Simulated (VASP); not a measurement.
Input:

```xyz
2
Lattice="2.2648 0.0000 0.0000 -1.1324 1.9614 0.0000 0.0000 0.0000 3.5741" Properties=species:S:1:pos:R:3 pbc="T T T"
Be    -0.0433     1.2741     2.7398
Be     1.1757     0.6873     0.8343
```

Computed with PBE GGA, VASP's PBE PAW potentials (set 64) (plane waves; VASP). Run with 300 eV cut-off, 11×11×6 Γ-centred mesh, Fermi-Dirac smearing of 0.050 eV, potentials Be.

At this cut-off the stress carries a Pulay error, which pulls relaxed volumes low.

Which forces act on the atoms, in eV/Å?

```
atom      Fx      Fy      Fz
----  ------  ------  ------
Be1    0.362   0.256  -0.969
Be2   -0.362  -0.256   0.969
```

Give the stress tensor in GPa (positive for a compressed cell).

```
 2.44   2.45  -1.70
 2.45  -1.45  -1.22
-1.70  -1.22   2.59
```
The pressure is its mean diagonal, 1.19 GPa.

The structure comes from a computed database's Be entry; how it stands against other phases isn't given here. The cell was not relaxed at this level, atoms are displaced from their ideal sites.
